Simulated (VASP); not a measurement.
Consider the following.

```
CdSe
1.0
    0.00000     3.09567     3.09567
    3.09567     0.00000     3.09567
    3.09567     3.09567     0.00000
Cd Se
1 1
Direct
  0.00000   0.00000   0.00000
  0.25000   0.25000   0.25000
```

Level of theory: PBE GGA, VASP's PBE PAW potentials (set 64) (plane waves; VASP). Settings: 480 eV cut-off, 10×10×10 Γ-centred mesh, Gaussian smearing of 0.050 eV, potentials Cd Se.

Each row applies one change to this cell, which was relaxed at other settings and keeps the small stress of the first row; at a fixed cut-off the stress holds a Pulay part, so it need not integrate to ΔE exactly. Stress is in GPa, positive when the cell is compressed; gaps are those on the k-mesh, and 0.00 means metallic.

| change | ΔE (meV/atom) | σxx | σyy | σzz | largest shear component, with its sign (GPa) | gap (eV) |
|---|---|---|---|---|---|---|
| none | 0.0 | 0.32 | 0.32 | 0.32 | 0.00 | 0.50 |
| uniaxial strain of +0.5 % along z | -0.2 | 0.12 | 0.12 | 0.03 | 0.00 | 0.48 |
| uniaxial strain of -0.5 % along z | 0.5 | 0.53 | 0.53 | 0.61 | 0.00 | 0.50 |
| uniaxial strain of +1.0 % along z | -0.1 | -0.07 | -0.07 | -0.25 | 0.00 | 0.47 |
| uniaxial strain of -1.0 % along z | 1.2 | 0.74 | 0.74 | 0.91 | 0.00 | 0.50 |
| uniaxial strain of +1.5 % along z | 0.2 | -0.26 | -0.26 | -0.53 | 0.00 | 0.45 |
| uniaxial strain of -1.5 % along z | 2.2 | 0.96 | 0.96 | 1.20 | 0.00 | 0.50 |
| uniaxial strain of +2.0 % along z | 0.8 | -0.44 | -0.44 | -0.81 | 0.00 | 0.44 |
| uniaxial strain of -2.0 % along z | 3.5 | 1.19 | 1.19 | 1.50 | 0.00 | 0.50 |
| uniaxial strain of +2.5 % along z | 1.6 | -0.61 | -0.61 | -1.08 | 0.00 | 0.42 |
| uniaxial strain of -2.5 % along z | 5.1 | 1.43 | 1.43 | 1.81 | 0.00 | 0.50 |
| uniaxial strain of +3.0 % along z | 2.7 | -0.78 | -0.78 | -1.35 | 0.00 | 0.40 |
| uniaxial strain of -3.0 % along z | 6.9 | 1.67 | 1.67 | 2.11 | 0.00 | 0.50 |

Failed runs are left out, and for metals the shear rows, which the mesh's noise covers.

The compound is CdSe in the zinc blende structure, whereas wurtzite is the usual form.
